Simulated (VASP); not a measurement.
# NiGe with PBE + D3(BJ) + U: from relaxation to properties, part 4 of 8

Wanted: the relaxed cell of NiGe and its properties. The start is a cell from a database of measured crystal structures.

VASP 6.6.1; PBE with D3(BJ), DFT+U (Ni d 4 eV), spin-polarised from a ferromagnetic start; plane waves and PAW (Ni, Ge_d).

Still holding for the runs below: The k-mesh is coarse for a metal. A U on the itinerant d states of such a compound is hard to justify; it moves the bands at the Fermi level.

So far. Step 2 (Full relaxation (PBE + D3(BJ) + U)): It ends with a largest force of 0.004 eV/Å and a pressure of 0.05 GPa. The volume lies -4.4 % from that of the database's start, which holds the thermal and zero-point expansion of its experiment. Step 3 (Second relaxation): It ends with a largest force of 0.005 eV/Å and a pressure of 0.08 GPa. The volume moved by only 0.10 %, so the volume is settled. The relaxed cell has a, b, c = 5.368, 3.328, 5.729 Å (conventional setting).

### 4. Single point with fields (PBE + D3(BJ) + U)

A single point on the relaxed cell gives a clean self-consistent state, with density, ELF and potential written out.

INCAR reads:

```
SYSTEM = NiGe
PREC = Accurate
ENCUT = 410
EDIFF = 1E-06
NELM = 100
ISMEAR = 0
SIGMA = 0.05
LREAL = .FALSE.
ALGO = Normal
GGA = PE
IVDW = 12
NBANDS = 66
ISPIN = 2
MAGMOM = 1 1 1 1 0 0 0 0
LDAU = .TRUE.
LDAUTYPE = 2
LDAUL = 2 -1
LDAUU = 4 0
LDAUJ = 0 0
LDAUPRINT = 1
LASPH = .TRUE.
LMAXMIX = 4
LORBIT = 11
LWAVE = .FALSE.
LCHARG = .TRUE.
ISIF = 2
LELF = .TRUE.
LVHAR = .TRUE.
```

POSCAR reads:

```
NiGe
1.0
    5.3681246314      0.0000000000      0.0000000000
    0.0000000000      3.3277517421      0.0000000000
    0.0000000000      0.0000000000      5.7288074857
Ni Ge
4 4
Direct
    0.9932185130      0.7500000000      0.1891196758
    0.0067814870      0.2500000000      0.8108803242
    0.5067814870      0.2500000000      0.6891196758
    0.4932185130      0.7500000000      0.3108803242
    0.8100223099      0.7500000000      0.5840358906
    0.1899776901      0.2500000000      0.4159641094
    0.6899776901      0.2500000000      0.0840358906
    0.3100223099      0.7500000000      0.9159641094
```

KPOINTS reads:

```
Automatic mesh
0
Gamma
4 6 4
0 0 0
```

PAW data sets: Ni and Ge_d (PBE family, release 64).

The run is started by

```sh
$ mpirun -np 4 vasp_std
```

Output:

```text
[banner, memory and clock lines left out]
running    4 mpi-ranks, on    1 nodes
 distrk:  each k-point on    4 cores,    1 groups
 distr:  one band on    1 cores,    4 groups

 POSCAR found type information on POSCAR NiGe
 POSCAR found :  2 types and       8 ions
 LDA part: xc-table for (Slater+PW92), standard interpolation
|                                                                             |
|           W    W    AA    RRRRR   N    N  II  N    N   GGGG   !!!           |
|           W    W   A  A   R    R  NN   N  II  NN   N  G    G  !!!           |
|           W    W  A    A  R    R  N N  N  II  N N  N  G       !!!           |
|           W WW W  AAAAAA  RRRRR   N  N N  II  N  N N  G  GGG   !            |
|           WW  WW  A    A  R   R   N   NN  II  N   NN  G    G                |
|           W    W  A    A  R    R  N    N  II  N    N   GGGG   !!!           |
|                                                                             |
|     The number of bands has been changed from the values supplied in        |
|     The orbitals not found in the WAVECAR file will be initialized with     |
|     random numbers, which is usually adequate. For correlated               |
|     calculations, however, you should redo the groundstate calculation.     |
|     I found NBANDS = 66. Now, NBANDS = 68.                                  |
|                                                                             |

 POSCAR, INCAR and KPOINTS ok, starting setup
 FFT: planning ... GRIDC
 FFT: planning ... GRID_SOFT
 FFT: planning ... GRID
 WAVECAR not read
 entering main loop
       N       E                     dE             d eps       ncg     rms          rms(c)
DAV:   1     0.909110483775E+03    0.90911E+03   -0.32737E+04 12068   0.333E+03
DAV:   2     0.155667532454E+03   -0.75344E+03   -0.69665E+03  9792   0.752E+02
DAV:   3    -0.216660936098E+02   -0.17733E+03   -0.16959E+03  9912   0.216E+02
DAV:   4    -0.338289017275E+02   -0.12163E+02   -0.12057E+02 10852   0.664E+01
DAV:   5    -0.340865555085E+02   -0.25765E+00   -0.25751E+00 10852   0.111E+01    0.195E+01
DAV:   6    -0.367289850977E+02   -0.26424E+01   -0.21940E+01 12804   0.517E+01    0.175E+01
DAV:   7    -0.326904945150E+02    0.40385E+01   -0.97820E+00 11032   0.377E+01    0.470E+00
DAV:   8    -0.327148433200E+02   -0.24349E-01   -0.74795E-01 12012   0.552E+00    0.271E+00
DAV:   9    -0.327067615237E+02    0.80818E-02   -0.15759E-01 10800   0.362E+00    0.108E+00
DAV:  10    -0.327078324651E+02   -0.10709E-02   -0.18198E-02 13396   0.137E+00    0.372E-01
DAV:  11    -0.327093701400E+02   -0.15377E-02   -0.77774E-03 10344   0.509E-01    0.153E-01
DAV:  12    -0.327097568779E+02   -0.38674E-03   -0.73524E-04 11712   0.201E-01    0.764E-02
DAV:  13    -0.327098105453E+02   -0.53667E-04   -0.26305E-04 10664   0.105E-01    0.336E-02
DAV:  14    -0.327098148317E+02   -0.42864E-05   -0.21005E-05  9812   0.263E-02    0.114E-02
DAV:  15    -0.327098172354E+02   -0.24037E-05   -0.45346E-06  8452   0.142E-02    0.471E-03
DAV:  16    -0.327098179646E+02   -0.72922E-06   -0.10293E-06  5672   0.640E-03
   1 F= -.36385570E+02 E0= -.36385559E+02  d E =-.222146E-04  mag=    -0.0000
```

It took 3.8 min on 4 MPI ranks of AMD EPYC 7571, shared host; peak memory 0.7 GiB; 15 min of CPU time.

From OUTCAR (step 4):

```text
  LATTYP: Found a simple orthorhombic cell.
 ALAT       =     3.3277517421
 B/A-ratio  =     1.6131385534
 C/A-ratio  =     1.7215249002

 Found     36 irreducible k-points:

   k-points           NKPTS =     36   k-points in BZ     NKDIM =     36   number of bands    NBANDS=     68

   ENCUT  =  410.0 eV  30.13 Ry    5.49 a.u.   8.86  5.49  9.46*2*pi/ulx,y,z

   NELECT =      96.0000    total number of electrons

atom =   1  type =  1  l = 2

 onsite density matrix

spin component  1

  0.8576 -0.0380  0.0000 -0.0000 -0.0000
 -0.0380  0.8437  0.0000 -0.0000 -0.0000
  0.0000  0.0000  0.8892  0.0234  0.0101
 -0.0000 -0.0000  0.0234  0.8671  0.0190
 -0.0000 -0.0000  0.0101  0.0190  0.8994

spin component  2

  0.8576 -0.0379  0.0000 -0.0000 -0.0000
 -0.0379  0.8437  0.0000 -0.0000 -0.0000
  0.0000  0.0000  0.8892  0.0234  0.0101
 -0.0000 -0.0000  0.0234  0.8671  0.0190
 -0.0000 -0.0000  0.0101  0.0190  0.8994

 occupancies and eigenvectors

  o =  0.8121  v =  0.6402  0.7682 -0.0000  0.0000  0.0000  0.0000  0.0000  0.0000  0.0000  0.0000      0.0000  0.0000  0.0000  0.0000  0.0000  0.0000  0.0000  0.0000  0.0000  0.0000
  o =  0.8121  v =  0.0000  0.0000  0.0000  0.0000  0.0000  0.6401  0.7683 -0.0000  0.0000  0.0000      0.0000  0.0000  0.0000  0.0000  0.0000  0.0000  0.0000  0.0000  0.0000  0.0000
  o =  0.8496  v =  0.0000  0.0000  0.0000  0.0000  0.0000  0.0000 -0.0000 -0.4498  0.8612 -0.2368      0.0000  0.0000  0.0000  0.0000  0.0000  0.0000  0.0000  0.0000  0.0000  0.0000
  o =  0.8496  v =  0.0000 -0.0000 -0.4498  0.8612 -0.2368  0.0000  0.0000  0.0000  0.0000  0.0000      0.0000  0.0000  0.0000  0.0000  0.0000  0.0000  0.0000  0.0000  0.0000  0.0000
  o =  0.8848  v =  0.0000  0.0000  0.0000  0.0000  0.0000  0.0000  0.0000  0.6945  0.1705 -0.6990      0.0000  0.0000  0.0000  0.0000  0.0000  0.0000  0.0000  0.0000  0.0000  0.0000
  o =  0.8848  v =  0.0000  0.0000  0.6945  0.1706 -0.6990  0.0000  0.0000  0.0000  0.0000  0.0000      0.0000  0.0000  0.0000  0.0000  0.0000  0.0000  0.0000  0.0000  0.0000  0.0000
  o =  0.8893  v =  0.0000  0.0000  0.0000  0.0000  0.0000 -0.7683  0.6401 -0.0000  0.0000  0.0000      0.0000  0.0000  0.0000  0.0000  0.0000  0.0000  0.0000  0.0000  0.0000  0.0000
  o =  0.8893  v = -0.7682  0.6402 -0.0000  0.0000  0.0000  0.0000  0.0000  0.0000  0.0000  0.0000      0.0000  0.0000  0.0000  0.0000  0.0000  0.0000  0.0000  0.0000  0.0000  0.0000
  o =  0.9213  v =  0.0000 -0.0000  0.5615  0.4789  0.6748  0.0000  0.0000  0.0000  0.0000  0.0000      0.0000  0.0000  0.0000  0.0000  0.0000  0.0000  0.0000  0.0000  0.0000  0.0000
  o =  0.9213  v =  0.0000  0.0000  0.0000  0.0000  0.0000  0.0000 -0.0000  0.5615  0.4789  0.6748      0.0000  0.0000  0.0000  0.0000  0.0000  0.0000  0.0000  0.0000  0.0000  0.0000

atom =   2  type =  1  l = 2

 onsite density matrix

spin component  1

  0.8576 -0.0380 -0.0000  0.0000  0.0000
 -0.0380  0.8437  0.0000 -0.0000  0.0000
 -0.0000  0.0000  0.8892  0.0234  0.0101
  0.0000 -0.0000  0.0234  0.8671  0.0190
  0.0000  0.0000  0.0101  0.0190  0.8994

spin component  2

  0.8576 -0.0379 -0.0000  0.0000  0.0000
 -0.0379  0.8437  0.0000 -0.0000  0.0000
 -0.0000  0.0000  0.8892  0.0234  0.0101
  0.0000 -0.0000  0.0234  0.8671  0.0190
  0.0000  0.0000  0.0101  0.0190  0.8994

 occupancies and eigenvectors

  o =  0.8121  v =  0.6402  0.7682  0.0000 -0.0000 -0.0000  0.0000  0.0000  0.0000  0.0000  0.0000      0.0000  0.0000  0.0000  0.0000  0.0000  0.0000  0.0000  0.0000  0.0000  0.0000
  o =  0.8121  v =  0.0000  0.0000  0.0000  0.0000  0.0000  0.6401  0.7683  0.0000 -0.0000 -0.0000      0.0000  0.0000  0.0000  0.0000  0.0000  0.0000  0.0000  0.0000  0.0000  0.0000
  o =  0.8496  v =  0.0000  0.0000  0.0000  0.0000  0.0000  0.0000 -0.0000 -0.4498  0.8612 -0.2368      0.0000  0.0000  0.0000  0.0000  0.0000  0.0000  0.0000  0.0000  0.0000  0.0000
  o =  0.8496  v =  0.0000 -0.0000 -0.4498  0.8612 -0.2368  0.0000  0.0000  0.0000  0.0000  0.0000      0.0000  0.0000  0.0000  0.0000  0.0000  0.0000  0.0000  0.0000  0.0000  0.0000
  o =  0.8848  v =  0.0000  0.0000  0.0000  0.0000  0.0000  0.0000 -0.0000  0.6945  0.1705 -0.6990      0.0000  0.0000  0.0000  0.0000  0.0000  0.0000  0.0000  0.0000  0.0000  0.0000
  o =  0.8848  v =  0.0000 -0.0000  0.6945  0.1706 -0.6990  0.0000  0.0000  0.0000  0.0000  0.0000      0.0000  0.0000  0.0000  0.0000  0.0000  0.0000  0.0000  0.0000  0.0000  0.0000
  o =  0.8893  v =  0.0000  0.0000  0.0000  0.0000  0.0000 -0.7683  0.6401  0.0000 -0.0000 -0.0000      0.0000  0.0000  0.0000  0.0000  0.0000  0.0000  0.0000  0.0000  0.0000  0.0000
  o =  0.8893  v = -0.7682  0.6402  0.0000 -0.0000 -0.0000  0.0000  0.0000  0.0000  0.0000  0.0000      0.0000  0.0000  0.0000  0.0000  0.0000  0.0000  0.0000  0.0000  0.0000  0.0000
  o =  0.9213  v =  0.0000  0.0000  0.5615  0.4789  0.6748  0.0000  0.0000  0.0000  0.0000  0.0000      0.0000  0.0000  0.0000  0.0000  0.0000  0.0000  0.0000  0.0000  0.0000  0.0000
  o =  0.9213  v =  0.0000  0.0000  0.0000  0.0000  0.0000  0.0000  0.0000  0.5615  0.4789  0.6748      0.0000  0.0000  0.0000  0.0000  0.0000  0.0000  0.0000  0.0000  0.0000  0.0000

atom =   3  type =  1  l = 2

 onsite density matrix

spin component  1

  0.8576  0.0380  0.0000  0.0000 -0.0000
  0.0380  0.8437 -0.0000 -0.0000  0.0000
  0.0000 -0.0000  0.8892 -0.0234  0.0101
[...]
-0.0000 -0.0000 -0.0234  0.8671 -0.0190
 -0.0000  0.0000  0.0101 -0.0190  0.8994

spin component  2

  0.8576  0.0379  0.0000 -0.0000 -0.0000
  0.0379  0.8437 -0.0000 -0.0000  0.0000
  0.0000 -0.0000  0.8892 -0.0234  0.0101
 -0.0000 -0.0000 -0.0234  0.8671 -0.0190
 -0.0000  0.0000  0.0101 -0.0190  0.8994

 occupancies and eigenvectors

  o =  0.8121  v = -0.6402  0.7682  0.0000 -0.0000 -0.0000  0.0000  0.0000  0.0000  0.0000  0.0000      0.0000  0.0000  0.0000  0.0000  0.0000  0.0000  0.0000  0.0000  0.0000  0.0000
  o =  0.8121  v =  0.0000  0.0000  0.0000  0.0000  0.0000 -0.6401  0.7683  0.0000 -0.0000 -0.0000      0.0000  0.0000  0.0000  0.0000  0.0000  0.0000  0.0000  0.0000  0.0000  0.0000
  o =  0.8496  v =  0.0000  0.0000  0.0000  0.0000  0.0000  0.0000  0.0000  0.4498  0.8612  0.2368      0.0000  0.0000  0.0000  0.0000  0.0000  0.0000  0.0000  0.0000  0.0000  0.0000
  o =  0.8496  v =  0.0000  0.0000  0.4498  0.8612  0.2368  0.0000  0.0000  0.0000  0.0000  0.0000      0.0000  0.0000  0.0000  0.0000  0.0000  0.0000  0.0000  0.0000  0.0000  0.0000
  o =  0.8848  v =  0.0000  0.0000  0.0000  0.0000  0.0000  0.0000  0.0000 -0.6945  0.1705  0.6990      0.0000  0.0000  0.0000  0.0000  0.0000  0.0000  0.0000  0.0000  0.0000  0.0000
  o =  0.8848  v =  0.0000  0.0000 -0.6945  0.1706  0.6990  0.0000  0.0000  0.0000  0.0000  0.0000      0.0000  0.0000  0.0000  0.0000  0.0000  0.0000  0.0000  0.0000  0.0000  0.0000
  o =  0.8893  v =  0.0000  0.0000  0.0000  0.0000  0.0000 -0.7683 -0.6401 -0.0000  0.0000  0.0000      0.0000  0.0000  0.0000  0.0000  0.0000  0.0000  0.0000  0.0000  0.0000  0.0000
  o =  0.8893  v = -0.7682 -0.6402 -0.0000  0.0000  0.0000  0.0000  0.0000  0.0000  0.0000  0.0000      0.0000  0.0000  0.0000  0.0000  0.0000  0.0000  0.0000  0.0000  0.0000  0.0000
  o =  0.9213  v =  0.0000 -0.0000 -0.5615  0.4789 -0.6748  0.0000  0.0000  0.0000  0.0000  0.0000      0.0000  0.0000  0.0000  0.0000  0.0000  0.0000  0.0000  0.0000  0.0000  0.0000
  o =  0.9213  v =  0.0000  0.0000  0.0000  0.0000  0.0000  0.0000 -0.0000 -0.5615  0.4789 -0.6748      0.0000  0.0000  0.0000  0.0000  0.0000  0.0000  0.0000  0.0000  0.0000  0.0000

 E-fermi :   9.3252

 spin component 1
 k-point     1 :       0.0000    0.0000    0.0000
  band No.  band energies     occupation
    ...
     44       7.1307      1.00000
     45       7.2484      1.00000
     46       7.8285      1.00000
     47       8.0087      1.00000
     48       9.0440      1.00000
     49       9.8181      0.00000
     50       9.9777      0.00000
     51      13.7881      0.00000
     52      14.0453      0.00000
     53      14.1612      0.00000
    ...

 k-point     2 :       0.2500    0.0000    0.0000
  band No.  band energies     occupation
    ...
     43       7.0706      1.00000
     44       7.1492      1.00000
     45       7.1940      1.00000
     46       7.4854      1.00000
     47       8.2448      1.00000
     48       9.7579      0.00000
     49      10.6734      0.00000
     50      11.4687      0.00000
     51      12.9224      0.00000
     52      13.0496      0.00000
    ...

 k-point     3 :       0.5000    0.0000    0.0000
  band No.  band energies     occupation
    ...
     42       6.7373      1.00000
     43       7.1329      1.00000
     44       7.1329      1.00000
     45       7.1871      1.00000
     46       7.1871      1.00000
     47       9.8589      0.00000
     48       9.8589      0.00000
     49      11.2920      0.00000
     50      11.2920      0.00000
     51      12.7945      0.00000
    ...

 k-point     4 :       0.0000    0.1667    0.0000
  band No.  band energies     occupation
    ...
     44       7.1959      1.00000
     45       7.6678      1.00000
     46       7.8805      1.00000
     47       8.0903      1.00000
     48       8.2444      1.00000
     49       9.9938      0.00000
     50      10.2443      0.00000
     51      11.1565      0.00000
     52      11.8584      0.00000
     53      12.6984      0.00000
    ...

 Edisp (eV)   -3.67575

  Total       0.06341     0.01493     0.06035     0.00000     0.00000     0.00000
  in kB       0.99268     0.23378     0.94488     0.00000     0.00000     0.00000
  external pressure =        0.72 kB  Pullay stress =        0.00 kB

  energy-cutoff  :      410.00
  volume of cell :      102.34
      direct lattice vectors                 reciprocal lattice vectors
     5.368124631  0.000000000  0.000000000     0.186284796  0.000000000  0.000000000
     0.000000000  3.327751742  0.000000000     0.000000000  0.300503186  0.000000000
     0.000000000  0.000000000  5.728807486     0.000000000  0.000000000  0.174556398

 POSITION                                       TOTAL-FORCE (eV/Angst)
 -----------------------------------------------------------------------------------
      5.33172      2.49581      1.08343        -0.000638      0.000000     -0.002821
      0.03640      0.83194      4.64538         0.000638      0.000000      0.002821
      2.72047      0.83194      3.94783         0.000638      0.000000     -0.002821
      2.64766      2.49581      1.78097        -0.000638      0.000000      0.002821
      4.34830      2.49581      3.34583         0.001526      0.000000     -0.005209
      1.01982      0.83194      2.38298        -0.001526      0.000000      0.005209
      3.70389      0.83194      0.48143        -0.001526     -0.000000     -0.005209
      1.66424      2.49581      5.24738         0.001526      0.000000      0.005209
 -----------------------------------------------------------------------------------
    total drift:                                0.000000     -0.000000      0.000000

  FREE ENERGIE OF THE ION-ELECTRON SYSTEM (eV)
  ---------------------------------------------------
  free  energy   TOTEN  =       -36.3855696143 eV

  energy  without entropy=      -36.3855473997  energy(sigma->0) =      -36.38555851

 magnetization (x)
# of ion       s       p       d       tot
------------------------------------------
    1        0.000   0.000  -0.000  -0.000
    2        0.000   0.000  -0.000  -0.000
    3        0.000   0.000  -0.000  -0.000
    4        0.000   0.000  -0.000  -0.000
    5       -0.000  -0.000  -0.000  -0.000
    6       -0.000  -0.000  -0.000  -0.000
    7       -0.000  -0.000  -0.000  -0.000
    8       -0.000  -0.000  -0.000  -0.000
--------------------------------------------------
tot          0.000   0.000  -0.000  -0.000

[... 5 parts as in an earlier step ...]

[... 10 further parts left out ...]
```

With spin, VASP writes an ELF for each channel.

Numbers from this step:

```yaml
scf_cycles: 16
bands: 68
pressure: 0.07238 GPa
```

Valence electrons inside each PAW sphere by angular momentum. Sphere charges, by row:

| atom | s (e) | p (e) | d (e) | tot (e) |
| --- | --- | --- | --- | --- |
| Ni1 | 0.456 | 0.543 | 8.679 | 9.678 |
| Ni2 | 0.456 | 0.543 | 8.679 | 9.678 |
| Ni3 | 0.456 | 0.543 | 8.679 | 9.678 |
| Ni4 | 0.456 | 0.543 | 8.679 | 9.678 |
| Ge5 | 1.144 | 1.202 | 10.09 | 12.44 |
| Ge6 | 1.144 | 1.202 | 10.09 | 12.44 |
| Ge7 | 1.144 | 1.202 | 10.09 | 12.44 |
| Ge8 | 1.144 | 1.202 | 10.09 | 12.44 |

Valence density in the ac plane at fractional y = 0.250, with atoms of Ni and Ge within 0.2 Å of it. It is the smooth field of the valence electrons, not physical close to the nuclei.

Ten even steps from '0' (0 e/Å³) to '9' (16 e/Å³), each cell a mean:
```
000000000000000
310000000000002
730000000000014
520000132000003
100000266100001
000000244100000
000000011000000
002210000000000
026730000000000
027830000000000
002310000000000
000000000000000
000000000011000
000000000364100
000000000596100
000000000253000
```
Columns run along a (5.4 Å), rows up along c (5.7 Å). Atoms in or near the plane, at fractional coordinates: Ni at (0.01, 0.81), Ni at (0.51, 0.69), Ge at (0.19, 0.42), Ge at (0.69, 0.08).

ELF of down spins in the ac plane at fractional y = 0.250, with atoms of Ni and Ge within 0.2 Å of it. It is the smooth field of the valence electrons, not physical close to the nuclei.

Ten even steps from '0' (0.00) to '9' (0.49), each cell a mean:
```
344444578999964
014455457899741
003454444566420
003454200235420
234553000135443
567875100245544
799997422445555
887699643333235
863369853321125
863359854321125
896578754543235
788876557876555
566543479977875
443211478534886
432111378343897
333222478635996
```
Columns run along a (5.4 Å), rows up along c (5.7 Å). Atoms in or near the plane, at fractional coordinates: Ni at (0.01, 0.81), Ni at (0.51, 0.69), Ge at (0.19, 0.42), Ge at (0.69, 0.08).

Electrostatic potential energy in the ac plane at fractional y = 0.250, with atoms of Ni and Ge within 0.2 Å of it. With pseudopotentials it is smooth inside the atoms' cores, unlike the true potential.

Values in eV, 16 rows by 15 columns, each cell a mean:
```
-14  -8  -2   1   1   1   1  -1  -6 -20 -28 -22 -10  -6 -11
-57 -35 -10  -1   1   1   0  -2  -3  -4  -5  -4  -4 -15 -44
-74 -60 -18  -2   1  -1  -8 -15 -14  -6  -1   0  -4 -25 -68
-71 -52 -15  -1   0  -6 -29 -55 -52 -21  -3   0  -3 -21 -61
-33 -19  -6   0   0 -11 -51 -74 -72 -39  -6   0  -1  -8 -23
 -5  -4  -2  -1  -2  -9 -41 -70 -66 -30  -5   0   1  -1  -3
 -2  -7 -14 -15  -9  -6 -14 -27 -25 -10  -1   1   1   1   0
 -6 -25 -40 -41 -30  -9  -4  -4  -3  -1   1   2   2   1   0
-13 -39 -55 -57 -45 -18  -2   1   2   2   2   2   2   2  -1
-14 -40 -56 -58 -46 -19  -2   2   2   2   2   2   2   2   0
 -6 -27 -43 -45 -33 -10  -1   2   2   1   1   1   1   2   0
 -1  -7 -16 -18 -10  -2   1   1  -1  -5  -9  -6  -2   1   1
  1   0  -1  -2   0   1   1  -1  -9 -26 -35 -30 -14  -2   1
  2   2   2   2   2   2   1  -3 -22 -45 -55 -49 -29  -6   1
  2   2   2   2   2   2   1  -5 -28 -51 -60 -55 -35  -9   0
  0   1   2   2   2   2   1  -3 -20 -43 -52 -46 -27  -6  -1
```
Columns run along a (5.4 Å; values clipped at the 3rd and 97th percentile), rows up along c (5.7 Å). Atoms in or near the plane, at fractional coordinates: Ni at (0.01, 0.81), Ni at (0.51, 0.69), Ge at (0.19, 0.42), Ge at (0.69, 0.08).

In this run the pressure is 0.07 GPa, small enough to go on.

[end of part 4 of 8]

[Lines on the potential files, build, host, timing and source positions are cut from VASP's logs without a mark.]

[Logs are printed without paths, hosts, clocks, repeated set-up lines and the standing remarks that a program may print on its own settings, such as how far it seeks lower states.]

[Hosts, paths, dates, database ids (printed as entryN), source tags and the programs' standing remarks are cut or masked in the printed files.]

[A measured line is paired with the nearest computed mode of its activity, which favours agreement.]

[In band tables of VASP the shares of atoms and orbitals are scaled to a sum of 1 inside the atoms' spheres.]
